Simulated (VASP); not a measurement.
Computed with PBE GGA, VASP's PBE PAW potentials (set 64) (plane waves; VASP).

Input for VASP

### INCAR
```
# general
SYSTEM  = Ag, (111) planes slid
PREC    = Normal
ENCUT   = 400
LREAL   = Auto
LASPH   = .TRUE.   # aspherical one-centre terms
SYMPREC = 1E-4

# electronic loop
EDIFF   = 1E-5   # SCF stop (eV)
NELM    = 100   # most electronic steps
NELMIN  = 4
ALGO    = Normal
LMAXMIX = 4   # l cut-off of mixed one-centre charges

# smearing
ISMEAR  = 1
SIGMA   = 0.1   # width (eV)

# functional
GGA     = PE   # PBE

# ions
IBRION  = 2   # conjugate gradients
NSW     = 0   # most ionic steps
ISIF    = 2   # forces and stress, cell fixed
EDIFFG  = -0.03

# output
LWAVE   = .TRUE.
LCHARG  = .FALSE.
```

File KPOINTS:
```
Automatic mesh
0
Gamma
14 14 2
0 0 0
```

### POSCAR
```
Ag, (111) planes slid
2.8920670
  1.0000000000   0.0000000000   0.0000000000
 -0.4999998271   0.8660252339   0.0000000000
  0.3125000216   0.1804218229   7.3484684138
Ag
9
Direct
 -0.0000420000  -0.0000210000   0.0001000000
  0.6203290000   0.3101640000   0.1112110000
  0.2406990000   0.6203500000   0.2223220000
  0.8610690000  -0.0694650000   0.3334330000
  0.4814400000   0.2407200000   0.4445440000
  0.1018100000   0.5509050000   0.5556560000
  0.7221810000  -0.1389100000   0.6667670000
  0.3425510000   0.1712750000   0.7778780000
 -0.0370790000   0.4814610000   0.8889890000
```

POTCAR, in this order: Ag (PBE.64 set). Program: vasp_std.

Output

### OSZICAR
```
       N       E                     dE             d eps       ncg     rms          rms(c)
DAV:   1     0.620239904607E+03    0.62024E+03   -0.43622E+04 13588   0.135E+03
DAV:   2    -0.874478034138E+01   -0.62898E+03   -0.59900E+03 13754   0.340E+02
DAV:   3    -0.264734657812E+02   -0.17729E+02   -0.17486E+02 14707   0.614E+01
DAV:   4    -0.266074202705E+02   -0.13395E+00   -0.13376E+00 14413   0.506E+00
DAV:   5    -0.266085102187E+02   -0.10899E-02   -0.10898E-02 14440   0.491E-01    0.156E+01
DAV:   6    -0.244206699245E+02    0.21878E+01   -0.76695E+00 13932   0.160E+01    0.101E+01
DAV:   7    -0.243507237253E+02    0.69946E-01   -0.19029E-01 14620   0.342E+00    0.525E+00
DAV:   8    -0.245648888657E+02   -0.21417E+00   -0.18860E+00 15517   0.159E+01    0.197E+00
DAV:   9    -0.243216908414E+02    0.24320E+00   -0.12845E+00 16975   0.117E+01    0.186E-01
DAV:  10    -0.243228735390E+02   -0.11827E-02   -0.15177E-02 14284   0.734E-01    0.111E-01
DAV:  11    -0.243229418255E+02   -0.68286E-04   -0.38784E-04 14207   0.123E-01    0.709E-02
DAV:  12    -0.243229738110E+02   -0.31986E-04   -0.25692E-04 14751   0.185E-01    0.146E-02
DAV:  13    -0.243229720530E+02    0.17580E-05   -0.36375E-05  9104   0.645E-02
   1 F= -.24322972E+02 E0= -.24323315E+02  d E =0.102769E-02
```

**OUTCAR**
```
------------------------ aborting loop because EDIFF is reached ----------------------------------------
  FORCE on cell =-STRESS in cart. coord.  units (eV):
  Direction    XX          YY          ZZ          XY          YZ          ZX
  --------------------------------------------------------------------------------------
  Total        3.7590456      4.1899269      3.6516509     -0.3731546      0.1392793      0.2412429
  in kB       39.1233242     43.6078428     38.0055840     -3.8837111      1.4495890      2.5108032
  external PRESSURE =      40.2455837 kB  Pullay stress =       0.0000000 kB
  volume of cell :      153.94
      direct lattice vectors                 reciprocal lattice vectors
     2.892067000  0.000000000  0.000000000     0.345773455  0.199632368 -0.019605752
    -1.446033000  2.504603000  0.000000000     0.000000000  0.399264874 -0.009802872
     0.903771000  0.521792000 21.252263000     0.000000000  0.000000000  0.047053813
 POSITION                                       TOTAL-FORCE (eV/Angst)
 -----------------------------------------------------------------------------------
      1.44603      2.50460      0.00213         0.037971      0.021923      0.215352
      1.44603      0.83487      2.36349         0.007205      0.004160      0.017792
     -0.00000      1.66974      4.72485         0.001201      0.000694     -0.000688
      1.44603      2.50460      7.08621        -0.004191     -0.002420     -0.002913
      1.44603      0.83487      9.44757         0.000000     -0.000000      0.000000
      0.00000      1.66974     11.80895         0.004191      0.002420      0.002913
      1.44604      2.50460     14.17031        -0.001201     -0.000694      0.000688
      1.44603      0.83487     16.53167        -0.007205     -0.004160     -0.017792
      2.89207      1.66974     18.89303        -0.037971     -0.021923     -0.215352
 -----------------------------------------------------------------------------------
    total drift:                               -0.001662     -0.000949      0.003511
  FREE ENERGIE OF THE ION-ELECTRON SYSTEM (eV)
  ---------------------------------------------------
  free  energy   TOTEN  =       -24.3229720530 eV

  energy  without entropy=      -24.3239997456  energy(sigma->0) =      -24.32331462
```
(Selected blocks of OUTCAR.)

**OUTCAR**
```
 val. band max:        8.3689004909   @ k =   0.0000   0.5000  -0.0000

 cond. band min:       8.3847676330   @ k =   0.4286   0.0000  -0.0000


 Fermi energy:         8.3759495567

 k-point     1 :       0.0000    0.0000    0.0000
  band No.  band energies     occupation
      1       0.6419      2.00000
      2       1.0173      2.00000
      3       1.0190      2.00000
      4       1.8658      2.00000
      5       1.8670      2.00000
      6       2.0292      2.00000
      7       2.0333      2.00000
      8       2.1254      2.00000
      9       2.1319      2.00000
     10       3.3193      2.00000
     11       3.5058      2.00000
     12       3.5570      2.00000
     13       3.5813      2.00000
     14       3.5859      2.00000
     15       3.5893      2.00000
     16       3.5914      2.00000
     17       3.6096      2.00000
     18       3.6145      2.00000
     19       3.6206      2.00000
     20       3.6421      2.00000
     21       3.6633      2.00000
     22       3.6733      2.00000
     23       3.6800      2.00000
     24       3.7063      2.00000
     25       3.7147      2.00000
     26       3.7545      2.00000
     27       3.7682      2.00000
     28       3.7713      2.00000
     29       3.7841      2.00000
     30       3.8403      2.00000
     31       3.8761      2.00000
     32       3.9004      2.00000
     33       4.2427      2.00000
     34       4.5945      2.00000
     35       4.6005      2.00000
     36       4.6008      2.00000
     37       4.6084      2.00000
     38       4.6119      2.00000
     39       4.6141      2.00000
     40       4.6721      2.00000
     41       4.7288      2.00000
     42       4.8012      2.00000
     43       4.8749      2.00000
     44       5.0386      2.00000
     45       5.0756      2.00000
     46       5.0851      2.00000
     47       5.1052      2.00000
     48       5.1665      2.00000
     49       5.2463      2.00000
     50       5.3628      2.00000
     51       5.3863      2.00000
...
```

The cell is a supercell, built from Ag (fcc).
